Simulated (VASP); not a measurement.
Level of theory: vdW-DF-cx, VASP's PBE PAW potentials (set 64) (plane waves; VASP).

Input for VASP

File POSCAR:
```
PbI2
1
    2.2712606405    -3.9339389835    -0.0000000000
    2.2712606405     3.9339389835    -0.0000000000
   -0.0000000000    -0.0000000000     6.9582270151
Pb I
1 2
Direct
  1.0000000000   0.0000000000   0.0000000000
  0.3333330000   0.6666670000   0.2674998638
  0.6666670000   0.3333330000   0.7325001362
```

File KPOINTS:
```
Automatic
0
gamma
  5 5 3
```

INCAR:
```
! general
SYSTEM  =PbI2
PREC    =Accurate
ENCUT   =520
LREAL   =.False.
LASPH   =.True.

! electronic loop
EDIFF   =1E-6
NELM    =100
ALGO    =Normal
LMAXMIX =4

! smearing
ISMEAR  =0
SIGMA   =0.05

! functional
GGA     =CX
LUSE_VDW=.True.
AGGAC   =0.0

! ions
IBRION  =2
NSW     =60
ISIF    =3
EDIFFG  =-0.02

! output
LWAVE   =.False.
LCHARG  =.False.
```

POTCAR, in this order: Pb_d I (PBE.64 set). Program: vasp_std.

Output

### OSZICAR
```
       N       E                     dE             d eps       ncg     rms          rms(c)
DAV:   1     0.245496904613E+03    0.24550E+03   -0.12112E+04   432   0.139E+03
DAV:   2     0.193285212881E+02   -0.22617E+03   -0.22032E+03   506   0.329E+02
DAV:   3    -0.998600195152E+00   -0.20327E+02   -0.20104E+02   532   0.108E+02
DAV:   4    -0.177387944416E+01   -0.77528E+00   -0.77394E+00   594   0.256E+01
DAV:   5    -0.179027545286E+01   -0.16396E-01   -0.16394E-01   526   0.291E+00    0.358E+00
DAV:   6    -0.163159138676E+01    0.15868E+00   -0.42392E-01   540   0.479E+00    0.237E+00
DAV:   7    -0.163053429762E+01    0.10571E-02   -0.16151E-01   512   0.215E+00    0.982E-01
DAV:   8    -0.163274080174E+01   -0.22065E-02   -0.20659E-02   448   0.139E+00    0.217E-01
DAV:   9    -0.163296665269E+01   -0.22585E-03   -0.24199E-03   474   0.413E-01    0.881E-02
DAV:  10    -0.163311284672E+01   -0.14619E-03   -0.35063E-04   442   0.153E-01    0.267E-02
DAV:  11    -0.163313412905E+01   -0.21282E-04   -0.43323E-05   544   0.431E-02    0.109E-02
DAV:  12    -0.163313689134E+01   -0.27623E-05   -0.95879E-06   464   0.203E-02    0.321E-03
DAV:  13    -0.163313709541E+01   -0.20407E-06   -0.62396E-07   316   0.546E-03
   1 F= -.16331371E+01 E0= -.16331371E+01  d E =-.163314E+01
       N       E                     dE             d eps       ncg     rms          rms(c)
DAV:   1    -0.165969562642E+01   -0.26559E-01   -0.80320E-01   542   0.126E+01    0.847E-01
DAV:   2    -0.163911060017E+01    0.20585E-01   -0.42959E-02   554   0.294E+00    0.335E-01
DAV:   3    -0.163485263030E+01    0.42580E-02   -0.15599E-02   556   0.162E+00    0.117E-01
DAV:   4    -0.163482096237E+01    0.31668E-04   -0.32616E-04   504   0.145E-01    0.995E-02
DAV:   5    -0.163479041979E+01    0.30543E-04   -0.13445E-04   556   0.108E-01    0.268E-02
DAV:   6    -0.163479299800E+01   -0.25782E-05   -0.10880E-05   540   0.282E-02    0.113E-02
DAV:   7    -0.163479457141E+01   -0.15734E-05   -0.15812E-06   370   0.113E-02    0.130E-03
DAV:   8    -0.163479494206E+01   -0.37065E-06   -0.27890E-07   276   0.405E-03
   2 F= -.16347949E+01 E0= -.16347949E+01  d E =-.165785E-02
       N       E                     dE             d eps       ncg     rms          rms(c)
DAV:   1    -0.163484975780E+01   -0.55186E-04   -0.16539E-03   546   0.561E-01    0.387E-02
DAV:   2    -0.163480655307E+01    0.43205E-04   -0.90256E-05   554   0.135E-01    0.152E-02
DAV:   3    -0.163479815402E+01    0.83990E-05   -0.31919E-05   554   0.733E-02    0.535E-03
DAV:   4    -0.163479823910E+01   -0.85076E-07   -0.53689E-07   222   0.657E-03
   3 F= -.16347982E+01 E0= -.16347982E+01  d E =-.166114E-02
       N       E                     dE             d eps       ncg     rms          rms(c)
DAV:   1    -0.163480975754E+01   -0.11604E-04   -0.39737E-04   540   0.277E-01    0.190E-02
DAV:   2    -0.163479914188E+01    0.10616E-04   -0.21383E-05   554   0.662E-02    0.716E-03
DAV:   3    -0.163479712137E+01    0.20205E-05   -0.76848E-06   374   0.363E-02    0.241E-03
DAV:   4    -0.163479719616E+01   -0.74783E-07   -0.31165E-07   222   0.508E-03
   4 F= -.16347972E+01 E0= -.16347972E+01  d E =-.166010E-02
       N       E                     dE             d eps       ncg     rms          rms(c)
DAV:   1    -0.163573794504E+01   -0.94082E-03   -0.33042E-02   440   0.171E+00    0.128E-01
DAV:   2    -0.163526568763E+01    0.47226E-03   -0.13437E-03   522   0.398E-01    0.701E-02
DAV:   3    -0.163510478994E+01    0.16090E-03   -0.38821E-04   528   0.247E-01    0.238E-02
DAV:   4    -0.163509743609E+01    0.73539E-05   -0.29196E-05   606   0.546E-02    0.179E-02
DAV:   5    -0.163509603646E+01    0.13996E-05   -0.48198E-06   480   0.328E-02    0.417E-03
DAV:   6    -0.163509616690E+01   -0.13044E-06   -0.99503E-07   226   0.104E-02
   5 F= -.16350962E+01 E0= -.16350962E+01  d E =-.298971E-03
       N       E                     dE             d eps       ncg     rms          rms(c)
DAV:   1    -0.164148428439E+01   -0.63882E-02   -0.29791E-01   444   0.512E+00    0.386E-01
DAV:   2    -0.163720944851E+01    0.42748E-02   -0.12186E-02   522   0.114E+00    0.211E-01
DAV:   3    -0.163575871752E+01    0.14507E-02   -0.34662E-03   552   0.708E-01    0.718E-02
DAV:   4    -0.163568628623E+01    0.72431E-04   -0.23169E-04   604   0.157E-01    0.543E-02
DAV:   5    -0.163567247961E+01    0.13807E-04   -0.44116E-05   560   0.962E-02    0.127E-02
DAV:   6    -0.163567379285E+01   -0.13132E-05   -0.10157E-05   460   0.299E-02    0.409E-03
DAV:   7    -0.163567429683E+01   -0.50399E-06   -0.67686E-07   260   0.706E-03
   6 F= -.16356743E+01 E0= -.16356743E+01  d E =-.877101E-03
```

**OUTCAR**
```
------------------------ aborting loop because EDIFF is reached ----------------------------------------
  FORCE on cell =-STRESS in cart. coord.  units (eV):
  Direction    XX          YY          ZZ          XY          YZ          ZX
  --------------------------------------------------------------------------------------
  Total       -0.0182288     -0.0182288      0.0103404      0.0000000     -0.0000000      0.0000000
  in kB       -0.2336297     -0.2336297      0.1325280      0.0000000     -0.0000000      0.0000000
  external PRESSURE =      -0.1115771 kB  Pullay stress =       0.0000000 kB
  volume of cell :      125.01
      direct lattice vectors                 reciprocal lattice vectors
     2.266402281 -3.925524056  0.000000000     0.220613968 -0.127371529 -0.000000000
     2.266402281  3.925524056 -0.000000000     0.220613968  0.127371529 -0.000000000
     0.000000000  0.000000000  7.025462991     0.000000000  0.000000000  0.142339373
  FREE ENERGIE OF THE ION-ELECTRON SYSTEM (eV)
  ---------------------------------------------------
  free  energy   TOTEN  =        -1.6356742968 eV

  energy  without entropy=       -1.6356742968  energy(sigma->0) =       -1.63567430

 reached required accuracy - stopping structural energy minimisation
```
(Selected blocks of OUTCAR.)

CONTCAR:
```
PbI2
   1.00000000000000
     2.2664022806236686   -3.9255240563341767    0.0000000000000000
     2.2664022806236686    3.9255240563341767   -0.0000000000000000
     0.0000000000000000    0.0000000000000000    7.0254629909413255
  Pb              I
     1     2
Direct
     0.0000000000000000    0.0000000000000000    0.0000000000000000
     0.3333330000000032    0.6666669999999968    0.2690271979683000
     0.6666669999999968    0.3333330000000032    0.7309728020317001
```

**OUTCAR**
```
 val. band max:        2.5264295727   @ k =   0.0000   0.0000   0.3333

 cond. band min:       4.9048053152   @ k =   0.0000   0.0000   0.3333


 Fermi energy:         2.7413560360

 k-point     1 :       0.0000    0.0000    0.0000
  band No.  band energies     occupation
      1     -13.4760      2.00000
      2     -13.4760      2.00000
      3     -13.4602      2.00000
      4     -13.4536      2.00000
      5     -13.4536      2.00000
      6      -9.6030      2.00000
      7      -8.8660      2.00000
      8      -4.4000      2.00000
      9       1.4450      2.00000
     10       1.6652      2.00000
     11       1.6653      2.00000
     12       1.7366      2.00000
     13       1.7366      2.00000
     14       1.8658      2.00000
     15       5.1090      0.00000
     16       5.9493      0.00000
     17       5.9493      0.00000
     18       9.0402      0.00000

 k-point     2 :       0.2000   -0.0000    0.0000
  band No.  band energies     occupation
      1     -13.4891      2.00000
      2     -13.4710      2.00000
      3     -13.4584      2.00000
      4     -13.4542      2.00000
      5     -13.4518      2.00000
      6      -9.4262      2.00000
      7      -8.7892      2.00000
      8      -4.4939      2.00000
      9       0.2380      2.00000
     10       0.8527      2.00000
     11       1.1137      2.00000
     12       1.9348      2.00000
     13       1.9530      2.00000
     14       2.4117      2.00000
     15       5.3995      0.00000
     16       6.0104      0.00000
     17       6.1297      0.00000
     18       8.7283      0.00000

 k-point     3 :       0.4000   -0.0000    0.0000
  band No.  band energies     occupation
      1     -13.5123      2.00000
      2     -13.4677      2.00000
      3     -13.4627      2.00000
      4     -13.4457      2.00000
      5     -13.4440      2.00000
      6      -9.0454      2.00000
      7      -8.7155      2.00000
      8      -4.7702      2.00000
      9      -0.2799      2.00000
...
```

Unless said otherwise, spin-orbit coupling is left out, though it shifts the bands of the heavy elements here.

The compound is PbI2 in the 1T layered structure. This run relaxes it. Symmetry was kept, so distortions that lower it aren't found. The start is the result of an earlier pass.
